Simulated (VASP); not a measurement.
Calculation: LDA (Ceperley-Alder, Perdew-Zunger), VASP's LDA PAW potentials (set 64) (plane waves; VASP).

The input files of a VASP run:

INCAR:
```
! general
SYSTEM   =  ZnSe
PREC     =  Accurate
ENCUT    =  400
LREAL    =  .FALSE.
LASPH    =  .TRUE.

! electronic loop
EDIFF    =  1E-6
NELM     =  100
ALGO     =  Normal
LMAXMIX  =  4

! smearing
ISMEAR   =  0
SIGMA    =  0.05

! ions
ISIF     =  2

! output
LWAVE    =  .TRUE.
LCHARG   =  .FALSE.
LORBIT   =  11
```

POSCAR:
```
ZnSe
11.1237020
  0.5000000093   0.0000000000   0.0000000000
  0.0000000000   0.3544774357   0.0000000000
  0.0000000000   0.0000000000   0.3549524368
Zn Se
2 2
Cart
  0.0000735721   0.0000000000   0.3549524368
  0.2500735767   0.1772387178   0.1774762184
  0.1249264302   0.0000000000   0.1774762184
  0.3749264348   0.1772387178   0.3549524368
```

**KPOINTS**
```
Automatic mesh
0
G
4 6 6
0 0 0
```

KPOINTS_OPT:
```
k-points along high-symmetry lines
15
Line-mode
Reciprocal
  0.000000   0.000000   0.000000 ! GAMMA
  0.500000   0.500000   0.000000 ! S

  0.000000   0.000000   0.000000 ! GAMMA
  0.000000   0.000000   0.500000 ! Z

  0.000000   0.000000   0.000000 ! GAMMA
  0.500000   0.000000   0.000000 ! X

  0.000000   0.000000   0.000000 ! GAMMA
  0.000000   0.500000   0.000000 ! Y

  0.000000   0.000000   0.000000 ! GAMMA
  0.500000   0.000000   0.500000 ! U

  0.000000   0.000000   0.000000 ! GAMMA
  0.000000   0.500000   0.500000 ! T

  0.500000   0.500000   0.000000 ! S
  0.500000   0.500000   0.500000 ! R

  0.000000   0.000000   0.500000 ! Z
  0.500000   0.500000   0.500000 ! R
```

POTCAR, in this order: Zn Se (LDA.64 set). Program: vasp_std.

Output of the run:

**OUTCAR**
```
 ion  position               nearest neighbor table
   1  0.000  0.000  0.000-   4 2.41   4 2.41   3 2.41   3 2.41
   2  0.500  0.500  0.500-   3 2.41   3 2.41   4 2.41   4 2.41
   3  0.250  0.000  0.500-   2 2.41   2 2.41   1 2.41   1 2.41
   4  0.750  0.500  0.000-   1 2.41   1 2.41   2 2.41   2 2.41
  LATTYP: Found a simple orthorhombic cell.
 ALAT       =     3.9431013599
 B/A-ratio  =     1.0013400039
 C/A-ratio  =     1.4105270434
 Subroutine PRICEL returns following result:
  LATTYP: Found a body centered orthorhombic cell.
 ALAT       =     3.9431013599
 B/A-ratio  =     1.0013400039
 C/A-ratio  =     1.4105270434
 Subroutine GETGRP returns: Found  4 space group operations
The static configuration has the point symmetry C_2v.
The dynamic configuration has the point symmetry C_2v.
 Subroutine INISYM returns: Found  4 space group operations
 Subroutine IBZKPT returns following result:
 Found     48 irreducible k-points:

 Following reciprocal coordinates:
            Coordinates               Weight
  0.000000  0.000000  0.000000      1.000000
  0.250000  0.000000  0.000000      2.000000
  0.500000  0.000000  0.000000      1.000000
  0.000000  0.166667  0.000000      2.000000
  0.250000  0.166667  0.000000      4.000000
  0.500000  0.166667  0.000000      2.000000
  0.000000  0.333333  0.000000      2.000000
  0.250000  0.333333  0.000000      4.000000
  0.500000  0.333333  0.000000      2.000000
  0.000000  0.500000  0.000000      1.000000
  0.250000  0.500000  0.000000      2.000000
  0.500000  0.500000  0.000000      1.000000
  0.000000  0.000000  0.166667      2.000000
  0.250000  0.000000  0.166667      4.000000
  0.500000  0.000000  0.166667      2.000000
  0.000000  0.166667  0.166667      4.000000
  0.250000  0.166667  0.166667      8.000000
  0.500000  0.166667  0.166667      4.000000
  0.000000  0.333333  0.166667      4.000000
  0.250000  0.333333  0.166667      8.000000
  0.500000  0.333333  0.166667      4.000000
  0.000000  0.500000  0.166667      2.000000
  0.250000  0.500000  0.166667      4.000000
  0.500000  0.500000  0.166667      2.000000
  0.000000  0.000000  0.333333      2.000000
  0.250000  0.000000  0.333333      4.000000
  0.500000  0.000000  0.333333      2.000000
  0.000000  0.166667  0.333333      4.000000
  0.250000  0.166667  0.333333      8.000000
  0.500000  0.166667  0.333333      4.000000
  0.000000  0.333333  0.333333      4.000000
  0.250000  0.333333  0.333333      8.000000
  0.500000  0.333333  0.333333      4.000000
  0.000000  0.500000  0.333333      2.000000
  0.250000  0.500000  0.333333      4.000000
  0.500000  0.500000  0.333333      2.000000
  0.000000  0.000000  0.500000      1.000000
  0.250000  0.000000  0.500000      2.000000
  0.500000  0.000000  0.500000      1.000000
  0.000000  0.166667  0.500000      2.000000
   k-points           NKPTS =     48   k-points in BZ     NKDIM =     48   number of bands    NBANDS=     22
   number of dos      NEDOS =    301   number of ions     NIONS =      4
   total plane-waves  NPLWV =  28224
   dimension x,y,z NGX =    36 NGY =   28 NGZ =   28
   dimension x,y,z NGXF=    72 NGYF=   56 NGZF=   56
   ions per type =               2   2
   PREC   = accura    normal or accurate (medium, high low for compatibility)
   ISTART =      0    job   : 0-new  1-cont  2-samecut
   ICHARG =      2    charge: 1-file 2-atom 10-const
   ISPIN  =      1    spin polarized calculation?
   LNONCOLLINEAR =      F non collinear calculations
   LSORBIT =      F    spin-orbit coupling
...
```

File OSZICAR:
```
       N       E                     dE             d eps       ncg     rms          rms(c)
DAV:   1     0.201542927149E+03    0.20154E+03   -0.15089E+04  2112   0.160E+03
DAV:   2     0.189447319443E+01   -0.19965E+03   -0.19533E+03  2250   0.329E+02
DAV:   3    -0.150763041738E+02   -0.16971E+02   -0.16886E+02  2526   0.102E+02
DAV:   4    -0.153603138628E+02   -0.28401E+00   -0.28386E+00  2310   0.135E+01
DAV:   5    -0.153628745679E+02   -0.25607E-02   -0.25605E-02  2540   0.123E+00    0.778E+00
DAV:   6    -0.147722383981E+02    0.59064E+00   -0.15644E+00  2776   0.368E+01    0.577E+00
DAV:   7    -0.147495943444E+02    0.22644E-01   -0.10285E+00  2172   0.646E+00    0.209E+00
DAV:   8    -0.147403227380E+02    0.92716E-02   -0.28577E-02  2766   0.233E+00    0.652E-01
DAV:   9    -0.147387958567E+02    0.15269E-02   -0.79080E-03  2812   0.151E+00    0.110E-01
DAV:  10    -0.147387942801E+02    0.15765E-05   -0.37319E-04  2674   0.309E-01    0.659E-02
DAV:  11    -0.147388101609E+02   -0.15881E-04   -0.90771E-05  3070   0.111E-01    0.911E-03
DAV:  12    -0.147388086314E+02    0.15295E-05   -0.21276E-05  2820   0.955E-02    0.346E-03
DAV:  13    -0.147388087833E+02   -0.15191E-06   -0.16961E-06  1476   0.216E-02
   1 F= -.14738809E+02 E0= -.14738809E+02  d E =-.183049E-10
       N       E                     dE             ncg
       N       E                     dE             ncg
       N       E                     dE             ncg
```

### OUTCAR
```
------------------------ aborting loop because EDIFF is reached ----------------------------------------
  FORCE on cell =-STRESS in cart. coord.  units (eV):
  Direction    XX          YY          ZZ          XY          YZ          ZX
  --------------------------------------------------------------------------------------
  Total       -0.0556991     -0.0628996     -0.1178751      0.0000000      0.0000000      0.0000000
  in kB       -1.0305806     -1.1638095     -2.1810011      0.0000000      0.0000000      0.0000000
  external PRESSURE =      -1.4584638 kB  Pullay stress =       0.0000000 kB
  volume of cell :       86.59
      direct lattice vectors                 reciprocal lattice vectors
     5.561851103  0.000000000  0.000000000     0.179796255  0.000000000  0.000000000
     0.000000000  3.943101360  0.000000000     0.000000000  0.253607480  0.000000000
     0.000000000  0.000000000  3.948385131     0.000000000  0.000000000  0.253268100
  FREE ENERGIE OF THE ION-ELECTRON SYSTEM (eV)
  ---------------------------------------------------
  free  energy   TOTEN  =       -14.7388087833 eV

  energy  without entropy=      -14.7388087833  energy(sigma->0) =      -14.73880878

 total charge

# of ion       s       p       d       tot
------------------------------------------
    1        0.558   0.495   9.788  10.840
    2        0.558   0.495   9.788  10.840
    3        1.440   2.441   0.035   3.916
    4        1.440   2.441   0.035   3.916
--------------------------------------------------
tot          3.995   5.873  19.645  29.512
```
(Selected blocks of OUTCAR.)

The compound is ZnSe in a slightly distorted zinc blende structure. This bulk cell, without a surface, stands for a (110) film at a nominal in-plane strain of +0 % and +0 %. Its axes aren't exactly in the cubic ratio, so the symmetry is orthorhombic (C_2v) and small, unequal stresses remain. Unstrained zinc blende is cubic.
